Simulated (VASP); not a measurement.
Method: PBE GGA, VASP's PBE PAW potentials (set 64) (plane waves; VASP).

The input files of a VASP run:

File POSCAR:
```
Pd, (111) planes slid
2.7506450
  1.0000000000   0.0000000000   0.0000000000
 -0.5000001818   0.8660256049   0.0000000000
 -0.3125001591  -0.1804220465   7.3484702679
Pd
9
Cart
  0.0000002500   0.0000001443   0.0007348470
  0.5000004800   0.2886749440   0.8172307270
  0.0000002100   0.5773506097   1.6337266069
  0.0000006218  -0.0000001956   2.4502224868
  0.5000003519   0.2886754701   3.2667183668
 -0.0000007306   0.5773500893   4.0832215952
 -0.0000008188   0.0000001501   4.8997174751
  0.4999994112   0.2886749498   5.7162133550
 -0.0000008587   0.5773506155   6.5327092350
```

**KPOINTS**
```
Automatic mesh
0
Gamma
14 14 2
0 0 0
```

INCAR:
```
SYSTEM = Pd, (111) planes slid
PREC = Normal; ENCUT = 400; LREAL = Auto
LASPH = .TRUE.; SYMPREC = 1E-4
EDIFF = 1E-5; NELM = 100; NELMIN = 4
ALGO = Normal; LMAXMIX = 4
ISMEAR = 1; SIGMA = 0.1
GGA = PE
IBRION = 2; NSW = 0; ISIF = 2
EDIFFG = -0.03
LWAVE = .TRUE.; LCHARG = .FALSE.
```

POTCAR, in this order: Pd (PBE.64 set). Program: vasp_std.

Output of the run:

**OUTCAR**
```
 ion  position               nearest neighbor table
   1  0.000  0.000  0.000-   9 2.32   2 2.75   2 2.75   2 2.75   9 3.18   9 3.18
   2  0.713  0.357  0.111-   1 2.75   3 2.75   1 2.75   3 2.75   3 2.75   1 2.75
   3  0.426  0.713  0.222-   4 2.75   2 2.75   4 2.75   2 2.75   2 2.75   4 2.75
   4  0.139  0.069  0.333-   3 2.75   5 2.75   3 2.75   5 2.75   5 2.75   3 2.75
   5  0.852  0.426  0.445-   4 2.75   4 2.75   4 2.75   6 2.75   6 2.75   6 2.75
   6  0.565  0.782  0.556-   7 2.75   7 2.75   7 2.75   5 2.75   5 2.75   5 2.75
   7  0.278  0.139  0.667-   8 2.75   6 2.75   8 2.75   6 2.75   6 2.75   8 2.75
   8  0.991  0.495  0.778-   7 2.75   9 2.75   7 2.75   9 2.75   9 2.75   7 2.75
   9  0.704  0.852  0.889-   1 2.32   8 2.75   8 2.75   8 2.75   1 3.18   1 3.18
  LATTYP: Found a base centered monoclinic cell.
 ALAT       =     4.7642567372
 B/A-ratio  =     0.5773504412
 C/A-ratio  =     4.2477534178
 COS(beta)  =    -0.0490455600
 Subroutine PRICEL returns:
 Original cell was already a primitive cell.
 Subroutine GETGRP returns: Found  4 space group operations
The static configuration has the point symmetry C_1h.
 The point group associated with its full space group is C_2h.
The dynamic configuration has the point symmetry C_1h.
 Subroutine INISYM returns: Found  4 space group operations
 Subroutine IBZKPT returns following result:
 Found    114 irreducible k-points:

 Following reciprocal coordinates:
            Coordinates               Weight
  0.000000  0.000000  0.000000      1.000000
  0.071429  0.000000 -0.000000      2.000000
  0.142857  0.000000 -0.000000      2.000000
  0.214286  0.000000  0.000000      2.000000
  0.285714  0.000000  0.000000      2.000000
  0.357143  0.000000 -0.000000      2.000000
  0.428571  0.000000  0.000000      2.000000
  0.500000  0.000000  0.000000      1.000000
  0.000000  0.071429  0.000000      4.000000
  0.071429  0.071429 -0.000000      4.000000
  0.142857  0.071429  0.000000      4.000000
  0.214286  0.071429  0.000000      4.000000
  0.285714  0.071429  0.000000      4.000000
  0.357143  0.071429 -0.000000      4.000000
  0.428571  0.071429  0.000000      4.000000
  0.000000  0.142857  0.000000      4.000000
  0.071429  0.142857  0.000000      4.000000
  0.142857  0.142857  0.000000      4.000000
  0.214286  0.142857 -0.000000      4.000000
  0.285714  0.142857  0.000000      4.000000
  0.357143  0.142857 -0.000000      4.000000
  0.428571  0.142857  0.000000      2.000000
 -0.071429  0.142857  0.000000      2.000000
  0.000000  0.214286  0.000000      4.000000
  0.071429  0.214286  0.000000      4.000000
  0.142857  0.214286  0.000000      4.000000
  0.214286  0.214286 -0.000000      4.000000
  0.285714  0.214286  0.000000      4.000000
  0.357143  0.214286  0.000000      4.000000
 -0.142857  0.214286 -0.000000      4.000000
  0.000000  0.285714  0.000000      4.000000
  0.071429  0.285714  0.000000      4.000000
  0.142857  0.285714  0.000000      4.000000
  0.214286  0.285714  0.000000      4.000000
  0.285714  0.285714  0.000000      4.000000
  0.357143  0.285714 -0.000000      2.000000
 -0.214286  0.285714  0.000000      4.000000
 -0.142857  0.285714  0.000000      2.000000
  0.000000  0.357143  0.000000      4.000000
  0.071429  0.357143  0.000000      4.000000
   k-points           NKPTS =    114   k-points in BZ     NKDIM =    114   number of bands    NBANDS=     54
   number of dos      NEDOS =    301   number of ions     NIONS =      9
   total plane-waves  NPLWV =  19600
   dimension x,y,z NGX =    14 NGY =   14 NGZ =  100
   dimension x,y,z NGXF=    28 NGYF=   28 NGZF=  200
   ions per type =               9
   PREC   = normal    normal or accurate (medium, high low for compatibility)
   ISTART =      0    job   : 0-new  1-cont  2-samecut
...
```

### OSZICAR
```
       N       E                     dE             d eps       ncg     rms          rms(c)
DAV:   1     0.544200891006E+03    0.54420E+03   -0.39154E+04 12336   0.133E+03
DAV:   2    -0.296370109341E+02   -0.57384E+03   -0.54766E+03 13172   0.333E+02
DAV:   3    -0.485577408670E+02   -0.18921E+02   -0.17856E+02 13362   0.620E+01
DAV:   4    -0.488001894252E+02   -0.24245E+00   -0.24155E+00 12902   0.698E+00
DAV:   5    -0.488039677635E+02   -0.37783E-02   -0.37781E-02 13118   0.905E-01    0.238E+01
DAV:   6    -0.468844055787E+02    0.19196E+01   -0.95360E+00 13196   0.172E+01    0.148E+01
DAV:   7    -0.832227670753E+02   -0.36338E+02   -0.11622E+02 18058   0.998E+01    0.449E+01
DAV:   8    -0.566072785901E+02    0.26615E+02   -0.64437E+01 15720   0.334E+01    0.247E+01
DAV:   9    -0.493491179018E+02    0.72582E+01   -0.17587E+01 13190   0.250E+01    0.135E+01
DAV:  10    -0.469826033736E+02    0.23665E+01   -0.74396E+00 13352   0.258E+01    0.917E+00
DAV:  11    -0.467632955031E+02    0.21931E+00   -0.90167E+00 13448   0.151E+01    0.865E+00
DAV:  12    -0.466865697341E+02    0.76726E-01   -0.72342E+00 13342   0.123E+01    0.527E+00
DAV:  13    -0.465329552554E+02    0.15361E+00   -0.46957E-01 13242   0.470E+00    0.473E+00
DAV:  14    -0.463776106426E+02    0.15534E+00   -0.10214E-01 13544   0.259E+00    0.301E+00
DAV:  15    -0.463569745871E+02    0.20636E-01   -0.64929E-02 13096   0.190E+00    0.292E+00
DAV:  16    -0.463116525530E+02    0.45322E-01   -0.73225E-02 13138   0.164E+00    0.173E+00
DAV:  17    -0.462990239879E+02    0.12629E-01   -0.19455E-02 13294   0.802E-01    0.982E-01
DAV:  18    -0.462944155779E+02    0.46084E-02   -0.17465E-02 13214   0.588E-01    0.300E-01
DAV:  19    -0.462941884850E+02    0.22709E-03   -0.24075E-03 12848   0.286E-01    0.245E-01
DAV:  20    -0.462939884933E+02    0.19999E-03   -0.40630E-04 13130   0.102E-01    0.140E-01
DAV:  21    -0.462939187857E+02    0.69708E-04   -0.14138E-03 13384   0.187E-01    0.985E-02
DAV:  22    -0.462938615970E+02    0.57189E-04   -0.15568E-04 11590   0.727E-02    0.276E-02
DAV:  23    -0.462938580942E+02    0.35028E-05   -0.46854E-05  7188   0.343E-02
   1 F= -.46293858E+02 E0= -.46292321E+02  d E =-.460980E-02
```

OUTCAR:
```
------------------------ aborting loop because EDIFF is reached ----------------------------------------
  FORCE on cell =-STRESS in cart. coord.  units (eV):
  Direction    XX          YY          ZZ          XY          YZ          ZX
  --------------------------------------------------------------------------------------
  Total        5.6184597      5.3749347     11.0916188      0.2109001      0.8450412      1.4636545
  in kB       67.9667575     65.0208241    134.1758055      2.5512674     10.2225015     17.7058939
  external PRESSURE =      89.0544624 kB  Pullay stress =       0.0000000 kB
  volume of cell :      132.44
      direct lattice vectors                 reciprocal lattice vectors
     2.750645000  0.000000000  0.000000000     0.363551094  0.209896350  0.020613774
    -1.375323000  2.382129000  0.000000000     0.000000000  0.419792547  0.010306884
    -0.859577000 -0.496277000 20.213033000     0.000000000  0.000000000  0.049473031
 POSITION                                       TOTAL-FORCE (eV/Angst)
 -----------------------------------------------------------------------------------
      0.00000      0.00000      0.00202         0.638996      0.368925      2.279625
      1.37532      0.79404      2.24791        -0.014317     -0.008266      0.016797
      0.00000      1.58809      4.49380         0.007095      0.004096      0.027469
      0.00000     -0.00000      6.73969         0.008586      0.004957      0.004499
      1.37532      0.79404      8.98558        -0.000000      0.000000      0.000000
     -0.00000      1.58809     11.23149        -0.008586     -0.004957     -0.004499
     -0.00000      0.00000     13.47738        -0.007095     -0.004096     -0.027469
      1.37532      0.79404     15.72327         0.014317      0.008266     -0.016797
     -0.00000      1.58809     17.96916        -0.638996     -0.368925     -2.279625
 -----------------------------------------------------------------------------------
    total drift:                               -0.001304     -0.000776      0.002664
  FREE ENERGIE OF THE ION-ELECTRON SYSTEM (eV)
  ---------------------------------------------------
  free  energy   TOTEN  =       -46.2938580942 eV

  energy  without entropy=      -46.2892482907  energy(sigma->0) =      -46.29232149
```
(Selected blocks of OUTCAR.)

The cell is a supercell, built from Pd (fcc).
